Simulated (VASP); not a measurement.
OSZICAR of a VASP run on CdI2 (1T layered):

**OSZICAR**
```
       N       E                     dE             d eps       ncg     rms          rms(c)
DAV:   1     0.159295343778E+03    0.15930E+03   -0.10978E+04   816   0.121E+03
DAV:   2     0.337114080388E+01   -0.15592E+03   -0.15210E+03  1029   0.267E+02
DAV:   3    -0.574692399707E+01   -0.91181E+01   -0.90996E+01   920   0.672E+01
DAV:   4    -0.590481207702E+01   -0.15789E+00   -0.15787E+00  1294   0.813E+00
DAV:   5    -0.590580207825E+01   -0.99000E-03   -0.98997E-03  1051   0.540E-01    0.593E+00
DAV:   6    -0.557413762426E+01    0.33166E+00   -0.71835E-01   866   0.865E+00    0.504E+00
DAV:   7    -0.554604071603E+01    0.28097E-01   -0.22804E-01   962   0.310E+00    0.215E+00
DAV:   8    -0.554587035293E+01    0.17036E-03   -0.27479E-02   923   0.197E+00    0.397E-01
DAV:   9    -0.554577891488E+01    0.91438E-04   -0.30869E-03  1039   0.628E-01    0.117E-01
DAV:  10    -0.554579576500E+01   -0.16850E-04   -0.37595E-04   887   0.205E-01    0.355E-02
DAV:  11    -0.554581189833E+01   -0.16133E-04   -0.40195E-05  1057   0.550E-02    0.167E-02
DAV:  12    -0.554581233314E+01   -0.43481E-06   -0.20314E-06  1122   0.118E-02    0.113E-02
DAV:  13    -0.554581209814E+01    0.23500E-06   -0.18990E-06  1020   0.125E-02    0.185E-03
DAV:  14    -0.554581210518E+01   -0.70472E-08   -0.21979E-07   752   0.511E-03
   1 F= -.55458121E+01 E0= -.55458121E+01  d E =-.695707E-11
```

Which electronic solver shows in the log?

It is blocked Davidson (ALGO = Normal, or the opening steps of other solvers). The INCAR had ALGO = Normal.

Can the final energy be trusted as converged?

The run converged. It stopped with EDIFF = 1E-7, NELM = 100 (PBE GGA, plane waves, VASP's PBE PAW potentials (set 64)). Without a dispersion term in the relaxation, distances and binding between the weakly bound layers, chains or molecules are unreliable, and so is what depends on them.

The compound is CdI2 in the 1T layered structure. It was relaxed first, which changed the volume by +13 %.
